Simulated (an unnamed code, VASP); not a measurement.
**Zr2TaO6 in VASP and in the unnamed code**

File INCAR:

```
SYSTEM = Zr2TaO6
PREC = Accurate
ENCUT = 520
EDIFF = 1E-6
ISMEAR = 0
SIGMA = 0.1
LREAL = .False.
LASPH = .True.
NELM = 80
ALGO = Normal
ISIF = 2
LWAVE = .False.
LCHARG = .False.
GGA = PE
NBANDS = 46
```

File KPOINTS:

```
Automatic mesh
0
Gamma
  4 4 4
  0 0 0
```

File POSCAR:

```
Zr2TaO6
1.0
    0.0000000000      3.5626769900      3.5626769900
    3.5626769900      0.0000000000      3.5626769900
    3.5626769900      3.5626769900      0.0000000000
Zr Ta O
2 1 6
Direct
    0.2500000000      0.2500000000      0.2500000000
    0.7500000000      0.7500000000      0.7500000000
    0.0000000000      0.0000000000      0.0000000000
    0.7603700000      0.2396300000      0.2396300000
    0.2396300000      0.7603700000      0.2396300000
    0.2396300000      0.7603700000      0.7603700000
    0.7603700000      0.2396300000      0.7603700000
    0.2396300000      0.2396300000      0.7603700000
    0.7603700000      0.7603700000      0.2396300000
```

Input for the unnamed code:

```yaml
crystal:
  lattice:
    - [0.0, 3.56267699, 3.56267699]
    - [3.56267699, 0.0, 3.56267699]
    - [3.56267699, 3.56267699, 0.0]
  atoms:
    - { symbol: Zr, position: [0.25, 0.25, 0.25] }
    - { symbol: Zr, position: [0.75, 0.75, 0.75] }
    - { symbol: Ta, position: [0.0, 0.0, 0.0] }
    - { symbol: O, position: [0.76037, 0.23963, 0.23963] }
    - { symbol: O, position: [0.23963, 0.76037, 0.23963] }
    - { symbol: O, position: [0.23963, 0.76037, 0.76037] }
    - { symbol: O, position: [0.76037, 0.23963, 0.76037] }
    - { symbol: O, position: [0.23963, 0.23963, 0.76037] }
    - { symbol: O, position: [0.76037, 0.76037, 0.23963] }
basis:
  ecutwfc: 420
kpoints:
  mp_grid: { grid: [4, 4, 4] }
hamiltonian:
  xc: pbe
scf:
  occupations: { method: gaussian, width: 0.1 }
  lower_state_search: "off"
output:
  forces: true
  stress: true
  eigenvalues: true
```

Change from the starting cell: species swapped into the K2PdCl6 type (Fm-3m, No. 225).

Alike in both runs: task single point; functional PBE; k mesh 4 × 4 × 4; occupations gaussian, width 0.1 eV; no spin polarisation.

```csv
,VASP,unnamed code
version,VASP 6.6.1,unnamed code
potentials or method,"VASP PAW PBE potentials, release 64 (Zr_sv, Ta_pv, O)","scalar-relativistic, plane waves, PAW"
plane-wave cutoff (eV),520,420
valence electrons in the cell,71,73
```

The unnamed code gave:

```
gap on the k mesh at the Fermi level (eV) : none
rms of the force components (eV/Å)        : 6.787
```

Task: Estimate VASP's values.

Result: gap on the k mesh at the Fermi level (eV): none; rms of the force components (eV/Å): 6.989.

Atom by atom the forces differ by 0.202 eV/Å (rms over components). A gap of «none» marks a metal or a gap that the smearing closes. With one functional, cell and mesh, what is left measures potentials, basis and numerics. The two sets of potentials don't hold the same shells in valence.

Caveats: the k mesh is coarse (spacing up to 0.38 Å⁻¹), so the values aren't converged; an odd number of electrons without spin polarisation forces a metal; a magnetic or distorted state may lie lower. Spin-orbit coupling is left out, which matters for the levels of Ta.

Run times:

- unnamed code: 2.9 s of wall time on 1 thread of an Arm Neoverse V1, started by `dft run input.yaml --threads 1 --pin off --max-ram 2048MiB --backend cpu --events-out ev --progress --plain --runs-dir out`.

Each run was timed once on a shared host, so it is rough. A time includes anything else that the run computed. The unnamed code was a development build. These times show the scale of the cost.
